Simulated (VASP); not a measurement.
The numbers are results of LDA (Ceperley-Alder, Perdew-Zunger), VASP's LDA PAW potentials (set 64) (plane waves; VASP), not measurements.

VASP ran on this input.

INCAR:
```
SYSTEM = TlCl
PREC = Accurate
ENCUT = 300
EDIFF = 1E-6
NELM = 100
ALGO = Normal
LREAL = .FALSE.
LASPH = .TRUE.
ISMEAR = -1
SIGMA = 0.01
LMAXMIX = 4
LWAVE = .FALSE.
LCHARG = .FALSE.
ISIF = 2
```

File KPOINTS:
```
Automatic mesh
0
Gamma
1 1 1
0 0 0
```

### POSCAR
```
TlCl
3.840
  1.0000000000   0.0000000000   0.0000000000
  0.0000000000   1.0000000000   0.0000000000
  0.0000000000   0.0000000000   1.0000000000
Tl Cl
1 1
Cart
  0.0000000000   0.0000000000   0.0000000000
  0.5000000000   0.5000000000   0.5000000000
```

POTCAR, in this order: Tl_d Cl (LDA.64 set). Program: vasp_std.

At this cut-off the stress carries a Pulay error, which pulls relaxed volumes low.

**Question.** What does the run give for the energy per atom (σ→0), pressure?

**Answer.** 
| Item | Value |
|---|---|
| energy per atom (σ→0) | -369.9 kJ/mol-atom |
| pressure | -8.48 GPa |

### OSZICAR
```
...
DAV:   7    -0.767272113843E+01    0.64793E-01   -0.30366E-01    34   0.250E+00    0.188E+00
DAV:   8    -0.766687206143E+01    0.58491E-02   -0.21586E-02    28   0.101E+00    0.522E-01
DAV:   9    -0.766689093327E+01   -0.18872E-04   -0.27914E-04    40   0.134E-01    0.401E-01
DAV:  10    -0.766692389523E+01   -0.32962E-04   -0.73572E-04    28   0.130E-01    0.471E-02
DAV:  11    -0.766691399262E+01    0.99026E-05   -0.53206E-05    28   0.357E-02    0.752E-03
DAV:  12    -0.766691310353E+01    0.88909E-06   -0.16612E-05    28   0.178E-02    0.850E-03
DAV:  13    -0.766691280202E+01    0.30151E-06   -0.23799E-06    32   0.781E-03
   1 F= -.76669128E+01 E0= -.76669128E+01  d E =-.986839E-11
```

The structure is a typed TlCl crystal (Pm-3m). The cell was not relaxed at this level. The k-mesh is coarse (spacing up to 1.64 per Å, 2π included), so the numbers may not be converged in it. The run is one of a series of settings (KPOINTS 1×1×1 Γ-centred mesh against the base run), some of them coarse on purpose.
